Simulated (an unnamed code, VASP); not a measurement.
Two plane-wave programs on B5Ru

```xyz
6
Lattice="0.0000 2.9880 2.9880 2.9880 0.0000 2.9880 2.9880 2.9880 0.0000" Properties=species:S:1:pos:R:3 pbc="T T T"
B     5.2350    3.7289    3.7289
B     5.2350    5.2350    5.2350
B     1.4940    1.4940    1.4940
B     3.7289    3.7289    5.2350
B     3.7289    5.2350    3.7289
Ru    2.9880    2.9880    2.9880
```

Change from the starting cell: species swapped into the HfNi5 type (F-43m, No. 216).

Alike in both runs: task relaxation of cell and atoms; functional PBE; k mesh 6 × 6 × 6; occupations gaussian, width 0.1 eV; no spin polarisation.

|  | VASP | unnamed code |
| --- | --- | --- |
| version | VASP 6.6.1 | unnamed code |
| potentials or method | VASP PAW PBE potentials, release 64 (B, Ru_pv) | scalar-relativistic, plane waves, PAW |
| plane-wave cutoff (eV) | 600 | 420 |
| valence electrons in the cell | 29 | 31 |

The unnamed code gave:

* gap on the k mesh at the Fermi level, each at its own relaxed structure (eV): none
* relaxed volume (Å³/atom): 7.34
* relaxed cell length with the largest relative difference (Å): 3.964
* energy change over the relaxation (meV/atom): -210

Which values does VASP return?

gap on the k mesh at the Fermi level, each at its own relaxed structure (eV): none; relaxed volume (Å³/atom): 7.31; relaxed cell length with the largest relative difference (Å): 3.959; energy change over the relaxation (meV/atom): -211.

A gap of «none» marks a metal or a gap that the smearing closes. The two sets of potentials don't hold the same shells in valence.

Caveats: the volume moved by over 15 %.

Run times:

- unnamed code: 9.6 s of wall time on 1 thread of an Intel Xeon Platinum 8259CL (Skylake/Cascade Lake), started by `dft run input.yaml --threads 1 --pin off --max-ram 2048MiB --backend cpu --events-out ev --progress --plain --runs-dir out`.

Each run was timed once on a shared host, so it is rough. The unnamed code's time covers its whole relaxation, of 5 steps. The unnamed code was a development build.
